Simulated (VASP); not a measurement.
Calculation: PBEsol GGA, VASP's PBE PAW potentials (set 64) (plane waves; VASP).

VASP ran on this input.

POSCAR:
```
PbS
1.0
  0.0000000000   3.0078357841   3.0078357841
  3.0078357841   0.0000000000   3.0078357841
  3.0078357841   3.0078357841   0.0000000000
Pb S
1 1
Cartesian
  0.0000000000   0.0000000000   0.0000000000
  3.0078357841   3.0078357841   3.0078357841
```

**INCAR**
```
SYSTEM=PbS
PREC=Accurate; ENCUT=400; LREAL=F
LASPH=T
EDIFF=1E-7; NELM=100; ALGO=Normal
LMAXMIX=4
ISMEAR=0; SIGMA=0.05
GGA=PS
ISIF=2
LWAVE=T; LCHARG=F; LORBIT=11
```

### KPOINTS
```
Automatic mesh
0
Gamma
9 9 9
0 0 0
```

KPOINTS_OPT:
```
k-points along high-symmetry lines
16
Line-mode
Reciprocal
  0.000000   0.000000   0.000000 ! GAMMA
  0.500000   0.000000   0.500000 ! X

  0.500000   0.000000   0.500000 ! X
  0.625000   0.250000   0.625000 ! U

  0.375000   0.375000   0.750000 ! K
  0.000000   0.000000   0.000000 ! GAMMA

  0.000000   0.000000   0.000000 ! GAMMA
  0.500000   0.500000   0.500000 ! L

  0.500000   0.500000   0.500000 ! L
  0.500000   0.250000   0.750000 ! W

  0.500000   0.250000   0.750000 ! W
  0.500000   0.000000   0.500000 ! X
```

POTCAR, in this order: Pb_d S (PBE.64 set). Program: vasp_std.

What VASP printed:

### OSZICAR
```
       N       E                     dE             d eps       ncg     rms          rms(c)
DAV:   1     0.145779179726E+03    0.14578E+03   -0.83662E+03   980   0.122E+03
DAV:   2     0.156476325690E+01   -0.14421E+03   -0.14102E+03  1088   0.326E+02
DAV:   3    -0.959703509641E+01   -0.11162E+02   -0.11073E+02  1268   0.969E+01
DAV:   4    -0.985653038820E+01   -0.25950E+00   -0.25937E+00  1148   0.182E+01
DAV:   5    -0.986544311267E+01   -0.89127E-02   -0.89126E-02  1362   0.297E+00    0.404E+00
DAV:   6    -0.943077366635E+01    0.43467E+00   -0.13856E+00  1470   0.928E+00    0.273E+00
DAV:   7    -0.942845677617E+01    0.23169E-02   -0.11754E-01  1038   0.197E+00    0.154E+00
DAV:   8    -0.942827433067E+01    0.18245E-03   -0.12737E-02  1106   0.135E+00    0.233E-01
DAV:   9    -0.942794733092E+01    0.32700E-03   -0.25055E-03  1400   0.446E-01    0.842E-02
DAV:  10    -0.942804327084E+01   -0.95940E-04   -0.21543E-04  1052   0.104E-01    0.404E-02
DAV:  11    -0.942804249687E+01    0.77398E-06   -0.18011E-05  1264   0.520E-02    0.636E-03
DAV:  12    -0.942804271242E+01   -0.21556E-06   -0.10546E-06  1166   0.141E-02    0.529E-03
DAV:  13    -0.942804260324E+01    0.10918E-06   -0.31153E-07  1056   0.286E-03    0.143E-03
DAV:  14    -0.942804260173E+01    0.15186E-08   -0.41469E-08   724   0.170E-03
   1 F= -.94280426E+01 E0= -.94280426E+01  d E =-.803527E-13
       N       E                     dE             ncg
       N       E                     dE             ncg
       N       E                     dE             ncg
```

### OUTCAR
```
------------------------ aborting loop because EDIFF is reached ----------------------------------------
  FORCE on cell =-STRESS in cart. coord.  units (eV):
  Direction    XX          YY          ZZ          XY          YZ          ZX
  --------------------------------------------------------------------------------------
  Total       -1.0372826     -1.0372826     -1.0372826     -0.0000000     -0.0000000      0.0000000
  in kB      -30.5362224    -30.5362224    -30.5362224     -0.0000000     -0.0000000      0.0000000
  external PRESSURE =     -30.5362224 kB  Pullay stress =       0.0000000 kB
  volume of cell :       54.42
      direct lattice vectors                 reciprocal lattice vectors
     0.000000000  3.007835784  3.007835784    -0.166232479  0.166232479  0.166232479
     3.007835784  0.000000000  3.007835784     0.166232479 -0.166232479  0.166232479
     3.007835784  3.007835784  0.000000000     0.166232479  0.166232479 -0.166232479
  FREE ENERGIE OF THE ION-ELECTRON SYSTEM (eV)
  ---------------------------------------------------
  free  energy   TOTEN  =        -9.4280426017 eV

  energy  without entropy=       -9.4280426017  energy(sigma->0) =       -9.42804260

 total charge

# of ion       s       p       d       tot
------------------------------------------
    1        1.474   0.490   9.840  11.804
    2        1.345   2.297   0.000   3.642
--------------------------------------------------
tot          2.819   2.788   9.840  15.447
```
(Selected blocks of OUTCAR.)

The compound is PbS in the rock salt structure. This cell is one point of a volume scan, at 1.06 of the reference volume.
